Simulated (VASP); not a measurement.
The cell holds one NaH (rock salt) (110) slab, with vacuum along c, ions free to move until forces fall under 0.03 eV/Å, no reconstruction beyond this cell, dipole correction on. Ionisation potential and electron affinity count from the cell's own band edges, surface states included.

Given:

```
NaH
1.0
    3.41286     0.00000     0.00000
    0.00000     4.82652     0.00000
    0.00000     0.00000    31.89992
Na H
10 10
Direct
  0.00000   0.00000   0.26275
  0.50000   0.50000   0.30944
  0.00000   0.00000   0.36655
  0.50000   0.50000   0.41946
  0.00000   0.00000   0.47319
  0.50000   0.50000   0.52681
  0.00000   0.00000   0.58054
  0.50000   0.50000   0.63345
  0.00000   0.00000   0.69056
  0.50000   0.50000   0.73725
  0.50000   0.00000   0.31100
  0.00000   0.50000   0.26051
  0.50000   0.00000   0.41950
  0.00000   0.50000   0.36605
  0.50000   0.00000   0.52674
  0.00000   0.50000   0.47326
  0.50000   0.00000   0.63395
  0.00000   0.50000   0.58050
  0.50000   0.00000   0.73949
  0.00000   0.50000   0.68900
```

Calculation: PBE GGA, VASP's PBE PAW potentials (set 64) (plane waves; VASP 6.6.1). Run with 400 eV cut-off, 6×4×1 Γ-centred mesh, Gaussian smearing of 0.050 eV, potentials Na_pv H.

```json
{
 "surface_energy": "0.46 J/m²",
 "ionisation_potential": "4.17 eV",
 "electron_affinity": "1.26 eV"
}
```

The cell is a thin slab with vacuum, built from NaH (rock salt): (110) face.
